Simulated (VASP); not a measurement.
# YSb (F-43m) in VASP: notebook

The runs below take YSb through electric field gradients, with PBE, r2SCAN.

Everything below comes from runs of VASP 6.6.1. Logs are shortened: lines on timing, memory, paths and dates and some standing lists are left out, and cuts for length are marked.

## Step 1: The structure

It takes space group F-43m (No. 216, cubic). The conventional cell has a = 6.951 Å, b = 6.951 Å, c = 6.951 Å, α = 90.00°, β = 90.00°, γ = 90.00°. Around Y (site symmetry -43m) lie 4 Sb at 3.01 Å. Sb (site symmetry -43m) is surrounded by 4 Y at 3.01 Å.

Measurements of this composition are mostly on another form, of space group No. 225.

## Step 2: Electric field gradients, PBE, non-collinear spin, zero start, spin-orbit coupling

The input, INCAR:

```
SYSTEM = YSb
PREC = Accurate
ENCUT = 520
EDIFF = 1E-8
ISMEAR = -1
SIGMA = 0.03
LREAL = .False.
LASPH = .True.
NELM = 150
ALGO = Fast
ISIF = 2
LWAVE = .False.
LCHARG = .False.
LNONCOLLINEAR = .True.
MAGMOM = 0 0 0 0 0 0
LORBIT = 11
LSORBIT = .True.
GGA_COMPAT = .False.
LORBMOM = .True.
LMAXMIX = 4
GGA = PE
LEFG = .True.
NBANDS = 28
```

The input, KPOINTS:

```
regular mesh
0
Gamma
  10 10 10
  0 0 0
```

The input, POSCAR:

```
YSb
1.0
    0.0000000000      3.4754996010      3.4754996010
    3.4754996010      0.0000000000      3.4754996010
    3.4754996010      3.4754996010      0.0000000000
Y Sb
1 1
Direct
    0.0000000000      0.0000000000      0.0000000000
    0.2500000000      0.2500000000      0.2500000000
```

Potentials or basis: VASP PAW PBE potentials, release 64 (Y_sv, Sb).

On the command line:

```bash
cat potpaw_PBE.64/Y_sv/POTCAR potpaw_PBE.64/Sb/POTCAR > POTCAR
mpirun -np 1 vasp_ncl > vasp.out
```

OUTCAR:

```text
SYSTEM = YSb
   PREC = Accurate
   ENCUT = 520
   EDIFF = 1E-8
   ISMEAR = -1
   LREAL = .False.
   LASPH = .True.
   NELM = 150
   ISIF = 2
   LNONCOLLINEAR = .True.
   LORBIT = 11
   LSORBIT = .True.
   GGA = PE

 ion  position               nearest neighbor table
   1  0.000  0.000  0.000-   2 3.01   2 3.01   2 3.01   2 3.01
   2  0.250  0.250  0.250-   1 3.01   1 3.01   1 3.01   1 3.01

  LATTYP: Found a face centered cubic cell.
 ALAT       =     6.9509992020

  Lattice vectors:

 A1 = (   0.0000000000,   3.4754996010,   3.4754996010)
 A2 = (   3.4754996010,   0.0000000000,   3.4754996010)
 A3 = (   3.4754996010,   3.4754996010,   0.0000000000)

Analysis of symmetry for initial positions (statically):
=====================================================================
 Subroutine PRICEL returns:
 Original cell was already a primitive cell.

 Routine SETGRP: Setting up the symmetry group for a
 face centered cubic supercell.

 Subroutine GETGRP returns: Found 24 space group operations
 (whereof 24 operations were pure point group operations)
 out of a pool of 48 trial point group operations.

The static configuration has the point symmetry T_d .

Analysis of symmetry for dynamics (positions and initial velocities):
=====================================================================
 Subroutine PRICEL returns:
 Original cell was already a primitive cell.

 Routine SETGRP: Setting up the symmetry group for a
 face centered cubic supercell.

 Subroutine GETGRP returns: Found 24 space group operations
 (whereof 24 operations were pure point group operations)
 out of a pool of 48 trial point group operations.

The dynamic configuration has the point symmetry T_d .

Analysis of structural, dynamic, and magnetic symmetry:
=====================================================================
 Subroutine PRICEL returns:
 Original cell was already a primitive cell.

 Routine SETGRP: Setting up the symmetry group for a
 face centered cubic supercell.

 Subroutine GETGRP returns: Found 24 space group operations
 (whereof 24 operations were pure point group operations)
 out of a pool of 48 trial point group operations.

The overall configuration has the point symmetry T_d .

 Subroutine INISYM returns: Found 24 space group operations
 (whereof 24 operations are pure point group operations),
 and found     1 'primitive' translations

----------------------------------------------------------------------------------------

                                     Primitive cell

  volume of cell :      83.9618

  direct lattice vectors                    reciprocal lattice vectors
     0.000000000  3.475499601  3.475499601    -0.143864209  0.143864209  0.143864209
     3.475499601  0.000000000  3.475499601     0.143864209 -0.143864209  0.143864209
     3.475499601  3.475499601  0.000000000     0.143864209  0.143864209 -0.143864209

  length of vectors
     4.915098672  4.915098672  4.915098672     0.249180119  0.249180119  0.249180119

  position of ions in fractional coordinates (direct lattice)
     0.000000000  0.000000000  0.000000000
     0.250000000  0.250000000  0.250000000

  ion indices of the primitive-cell ions
[... 889 lines left out ...]
  Total        0.0206261      0.0206261      0.0206261      0.0000000     -0.0000000     -0.0000000
  in kB        0.3935916      0.3935916      0.3935916      0.0000000     -0.0000000     -0.0000000
  external PRESSURE =       0.3935916 kB  Pullay stress =       0.0000000 kB

 VOLUME and BASIS-vectors are now :
 -----------------------------------------------------------------------------
  energy-cutoff  :      520.00
  volume of cell :       83.96
      direct lattice vectors                 reciprocal lattice vectors
     0.000000000  3.475499601  3.475499601    -0.143864209  0.143864209  0.143864209
     3.475499601  0.000000000  3.475499601     0.143864209 -0.143864209  0.143864209
     3.475499601  3.475499601  0.000000000     0.143864209  0.143864209 -0.143864209

 POSITION                                       TOTAL-FORCE (eV/Angst)
 -----------------------------------------------------------------------------------
      0.00000      0.00000      0.00000        -0.000000     -0.000000     -0.000000
      1.73775      1.73775      1.73775         0.000000      0.000000      0.000000
 -----------------------------------------------------------------------------------
    total drift:                                0.000000      0.000000      0.000000

  FREE ENERGIE OF THE ION-ELECTRON SYSTEM (eV)
  ---------------------------------------------------
  free  energy   TOTEN  =       -11.9404497335 eV

  energy  without entropy=      -11.9404497335  energy(sigma->0) =      -11.94044973

 Electric field gradients (V/A^2)
---------------------------------------------------------------------
 ion       V_xx      V_yy      V_zz      V_xy      V_xz      V_yz
---------------------------------------------------------------------
   1       0.000     0.000     0.000     0.000     0.000     0.000
   2       0.000     0.000    -0.000     0.000     0.000     0.000
---------------------------------------------------------------------

 Electric field gradients after diagonalization (V/A^2)
 (convention: |V_zz| > |V_xx| > |V_yy|)
----------------------------------------------------------------------
 ion       V_xx      V_yy      V_zz     asymmetry (V_yy - V_xx)/ V_zz
----------------------------------------------------------------------
   1      -0.000    -0.000     0.000       0.000
   2      -0.000    -0.000     0.000       0.000
----------------------------------------------------------------------

           NMR quadrupolar parameters

 Cq : quadrupolar parameter    Cq=e*Q*V_zz/h
 eta: asymmetry parameters     (V_yy - V_xx)/ V_zz
 Q  : nuclear electric quadrupole moment in mb (millibarn)
----------------------------------------------------------------------
 ion       Cq(MHz)       eta       Q (mb)
----------------------------------------------------------------------
   1       0.000       0.000       1.000
   2       0.000       0.000       1.000
----------------------------------------------------------------------

 orbital moment (x)

 # of ion     p       d       f       tot
 ------------------------------------------------
  1        -0.000  -0.000   0.000  -0.000
  2         0.000   0.000   0.000   0.000
 ------------------------------------------------
           -0.000  -0.000   0.000  -0.000

 orbital moment (y)

 # of ion     p       d       f       tot
 ------------------------------------------------
  1        -0.000   0.000  -0.000   0.000
  2        -0.000   0.000   0.000  -0.000
 ------------------------------------------------
           -0.000   0.000  -0.000   0.000

 orbital moment (z)

 # of ion     p       d       f       tot
 ------------------------------------------------
  1         0.000   0.000   0.000   0.000
  2         0.000  -0.000   0.000  -0.000
 ------------------------------------------------
            0.000  -0.000   0.000  -0.000

 Spin-Orbit-Coupling matrix elements

 Ion:    1  E_soc:     -0.0993523
 l=   1
     0.0000000    -0.0160231    -0.0160231
    -0.0160231     0.0000000    -0.0160231
    -0.0160231    -0.0160231     0.0000000
 l=   2
     0.0000000    -0.0002374     0.0000000    -0.0002374    -0.0002983
    -0.0002374     0.0000000    -0.0002237    -0.0002374    -0.0000746
     0.0000000    -0.0002237     0.0000000    -0.0002237     0.0000000
    -0.0002374    -0.0002374    -0.0002237     0.0000000    -0.0000746
    -0.0002983    -0.0000746     0.0000000    -0.0000746     0.0000000
 l=   3
     0.0000000     0.0000000     0.0000000     0.0000000     0.0000000     0.0000000     0.0000000
     0.0000000     0.0000000     0.0000000     0.0000000     0.0000000     0.0000000     0.0000000
     0.0000000     0.0000000     0.0000000     0.0000000     0.0000000     0.0000000     0.0000000
     0.0000000     0.0000000     0.0000000     0.0000000     0.0000000     0.0000000     0.0000000
     0.0000000     0.0000000     0.0000000     0.0000000     0.0000000     0.0000000     0.0000000
     0.0000000     0.0000000     0.0000000     0.0000000     0.0000000     0.0000000     0.0000000
     0.0000000     0.0000000     0.0000000     0.0000000     0.0000000     0.0000000     0.0000000

 Ion:    2  E_soc:     -0.1231644
 l=   1
     0.0000000    -0.0205127    -0.0205127
    -0.0205127     0.0000000    -0.0205127
    -0.0205127    -0.0205127     0.0000000
 l=   2
     0.0000000    -0.0000073     0.0000000    -0.0000073    -0.0000074
    -0.0000073     0.0000000    -0.0000056    -0.0000073    -0.0000019
     0.0000000    -0.0000056     0.0000000    -0.0000056     0.0000000
    -0.0000073    -0.0000073    -0.0000056     0.0000000    -0.0000019
    -0.0000074    -0.0000019     0.0000000    -0.0000019     0.0000000
 l=   3
     0.0000000     0.0000000     0.0000000     0.0000000     0.0000000     0.0000000     0.0000000
     0.0000000     0.0000000     0.0000000     0.0000000     0.0000000     0.0000000     0.0000000
     0.0000000     0.0000000     0.0000000     0.0000000     0.0000000     0.0000000     0.0000000
     0.0000000     0.0000000     0.0000000     0.0000000     0.0000000     0.0000000     0.0000000
     0.0000000     0.0000000     0.0000000     0.0000000     0.0000000     0.0000000     0.0000000
     0.0000000     0.0000000     0.0000000     0.0000000     0.0000000     0.0000000     0.0000000
     0.0000000     0.0000000     0.0000000     0.0000000     0.0000000     0.0000000     0.0000000

 total charge

# of ion       s       p       d       f       tot
--------------------------------------------------
    1        2.213   6.257   0.862   0.021   9.353
    2        1.113   1.463   0.005   0.000   2.581
--------------------------------------------------
tot          3.326   7.720   0.866   0.021  11.934

 magnetization (x)

# of ion       s       p       d       f       tot
--------------------------------------------------
    1        0.000   0.000   0.000   0.000   0.000
    2        0.000   0.000  -0.000   0.000   0.000
--------------------------------------------------
tot          0.000   0.000  -0.000   0.000   0.000

 magnetization (y)

# of ion       s       p       d       f       tot
--------------------------------------------------
    1        0.000   0.000   0.000   0.000   0.000
    2        0.000  -0.000   0.000   0.000  -0.000
--------------------------------------------------
tot          0.000   0.000   0.000   0.000   0.000

 magnetization (z)

# of ion       s       p       d       f       tot
--------------------------------------------------
    1        0.000   0.000   0.000  -0.000   0.000
    2       -0.000   0.000  -0.000   0.000  -0.000
--------------------------------------------------
tot         -0.000   0.000  -0.000  -0.000   0.000
```

Run time: 11 min. Hardware: 1 thread of Intel Xeon 6975P-C (Granite Rapids), shared host; peak memory 0.67 GiB.

What came out:

- Free energy: -11.9404 eV
- Pressure: 0.0 GPa
- Net moment: 0.00 μB per cell
- Valence electrons inside the program's atomic spheres: Y 9.35; Sb 2.58

Moments on the atoms (μB; x, y, z):
```
Y   0.00 0.00 0.00
Sb  0.00 0.00 0.00
```

Electric field gradients, principal values (V/Å²):
```tsv
atom	Vxx	Vyy	Vzz
1 Y	0.000	0.000	0.000
2 Sb	0.000	0.000	0.000
```

## Step 3: Electric field gradients, r2SCAN

POSCAR is that of step 2.

The input, INCAR.step1:

```
ALGO     = Normal         # electronic algorithm
EDIFF    = 1E-4           # SCF threshold, eV
ENCUT    = 520            # plane-wave cutoff, eV
GGA      = PE             # functional
ISMEAR   = -1             # smearing method
LASPH    = T              # aspherical terms in the spheres
LCHARG   = F              # write CHGCAR
LREAL    = F              # projectors in reciprocal space
LWAVE    = T              # write WAVECAR
NBANDS   = 15             # bands
NELM     = 100            # most SCF steps
PREC     = Accurate       # precision mode
SIGMA    = 0.03           # smearing width, eV
```

The input, INCAR.step2:

```
ALGO     = Normal         # electronic algorithm
EDIFF    = 1E-8           # SCF threshold, eV
ENCUT    = 520            # plane-wave cutoff, eV
ISIF     = 2              # what is computed and relaxed
ISMEAR   = -1             # smearing method
ISTART   = 1            
LASPH    = T              # aspherical terms in the spheres
LCHARG   = F              # write CHGCAR
LEFG     = T            
LMIXTAU  = T            
LREAL    = F              # projectors in reciprocal space
LWAVE    = F              # write WAVECAR
METAGGA  = R2SCAN         # meta-GGA
NBANDS   = 15             # bands
NELM     = 100            # most SCF steps
PREC     = Accurate       # precision mode
SIGMA    = 0.03           # smearing width, eV
```

The input, KPOINTS:

```
k-points
0
Gamma
  10 10 10
```

Potentials or basis: VASP PAW PBE potentials, release 64 (Y_sv, Sb).

On the command line:

```bash
cat potpaw_PBE.64/Y_sv/POTCAR potpaw_PBE.64/Sb/POTCAR > POTCAR
cp INCAR.step1 INCAR
mpirun -np 1 vasp_std > vasp.out
cp INCAR.step2 INCAR
mpirun -np 1 vasp_std > vasp.out
```

OUTCAR:

```text
EDIFF = 1E-8
   ENCUT = 520
   ISIF = 2
   ISMEAR = -1
   ISTART = 1
   LASPH = T
   LREAL = F
   METAGGA = R2SCAN
   NELM = 100
   PREC = Accurate

 ion  position               nearest neighbor table
   1  0.000  0.000  0.000-   2 3.01   2 3.01   2 3.01   2 3.01
   2  0.250  0.250  0.250-   1 3.01   1 3.01   1 3.01   1 3.01

  LATTYP: Found a face centered cubic cell.
 ALAT       =     6.9509992020

  Lattice vectors:

 A1 = (   0.0000000000,   3.4754996010,   3.4754996010)
 A2 = (   3.4754996010,   0.0000000000,   3.4754996010)
 A3 = (   3.4754996010,   3.4754996010,   0.0000000000)

Analysis of symmetry for initial positions (statically):
=====================================================================
 Subroutine PRICEL returns:
 Original cell was already a primitive cell.

 Routine SETGRP: Setting up the symmetry group for a
 face centered cubic supercell.

[... 621 lines left out ...]
  volume of cell :       83.96
      direct lattice vectors                 reciprocal lattice vectors
     0.000000000  3.475499601  3.475499601    -0.143864209  0.143864209  0.143864209
     3.475499601  0.000000000  3.475499601     0.143864209 -0.143864209  0.143864209
     3.475499601  3.475499601  0.000000000     0.143864209  0.143864209 -0.143864209

 POSITION                                       TOTAL-FORCE (eV/Angst)
 -----------------------------------------------------------------------------------
      0.00000      0.00000      0.00000         0.000000      0.000000      0.000000
      1.73775      1.73775      1.73775        -0.000000     -0.000000     -0.000000
 -----------------------------------------------------------------------------------
    total drift:                               -0.000000     -0.000000     -0.000000

  FREE ENERGIE OF THE ION-ELECTRON SYSTEM (eV)
  ---------------------------------------------------
  free  energy   TOTEN  =       -47.6884414022 eV

  energy  without entropy=      -47.6884414022  energy(sigma->0) =      -47.68844140

 Electric field gradients (V/A^2)
---------------------------------------------------------------------
 ion       V_xx      V_yy      V_zz      V_xy      V_xz      V_yz
---------------------------------------------------------------------
   1       0.000    -0.000    -0.000     0.000     0.000     0.000
   2      -0.000    -0.000    -0.000     0.000     0.000     0.000
---------------------------------------------------------------------

 Electric field gradients after diagonalization (V/A^2)
 (convention: |V_zz| > |V_xx| > |V_yy|)
----------------------------------------------------------------------
 ion       V_xx      V_yy      V_zz     asymmetry (V_yy - V_xx)/ V_zz
----------------------------------------------------------------------
   1      -0.000    -0.000     0.000       0.000
   2      -0.000    -0.000     0.000       0.000
----------------------------------------------------------------------

           NMR quadrupolar parameters

 Cq : quadrupolar parameter    Cq=e*Q*V_zz/h
 eta: asymmetry parameters     (V_yy - V_xx)/ V_zz
 Q  : nuclear electric quadrupole moment in mb (millibarn)
----------------------------------------------------------------------
 ion       Cq(MHz)       eta       Q (mb)
----------------------------------------------------------------------
   1       0.000       0.000       1.000
   2       0.000       0.000       1.000
----------------------------------------------------------------------
```

OSZICAR.step1:

```text
N       E                     dE             d eps       ncg     rms          rms(c)
DAV:   1     0.543894246447E+02    0.54389E+02   -0.68122E+03  1410   0.916E+02
DAV:   2    -0.925601472800E+01   -0.63645E+02   -0.59080E+02  1839   0.185E+02
DAV:   3    -0.128382728140E+02   -0.35823E+01   -0.35341E+01  2252   0.334E+01
DAV:   4    -0.129736619543E+02   -0.13539E+00   -0.13527E+00  1846   0.644E+00
DAV:   5    -0.129763975542E+02   -0.27356E-02   -0.27354E-02  2157   0.819E-01    0.215E+01
DAV:   6    -0.118901185675E+02    0.10863E+01   -0.15735E+00  1662   0.606E+00    0.163E+01
DAV:   7    -0.118540025835E+02    0.36116E-01   -0.94151E-01  1942   0.469E+00    0.488E+00
DAV:   8    -0.118372139732E+02    0.16789E-01   -0.28759E-01  1634   0.294E+00    0.707E-01
DAV:   9    -0.118298116397E+02    0.74023E-02   -0.21114E-02  1536   0.918E-01    0.233E-01
DAV:  10    -0.118299736864E+02   -0.16205E-03   -0.37206E-03  1936   0.336E-01    0.226E-01
DAV:  11    -0.118300666099E+02   -0.92923E-04   -0.40554E-04  1571   0.158E-01
   1 F= -.11830067E+02 E0= -.11830067E+02  d E =-.246865E-11
```

It took 2.8 min on 1 thread of Intel Xeon 6975P-C (Granite Rapids), shared host; peak memory 0.31 GiB.

What came out:

```
Free energy            : -47.6884 eV
Pressure               : -0.2 GPa
Band gap on the k mesh : 1.75 eV, direct
```

Electric field gradients, principal values (V/Å²):
| atom | Vxx | Vyy | Vzz |
| --- | --- | --- | --- |
| 1 Y | 0.000 | 0.000 | 0.000 |
| 2 Sb | 0.000 | 0.000 | 0.000 |

Caveat: the PAW data sets were made with another functional, which shifts forces and pressure a little; spin-orbit coupling is left out, which moves the levels of the heavy elements.
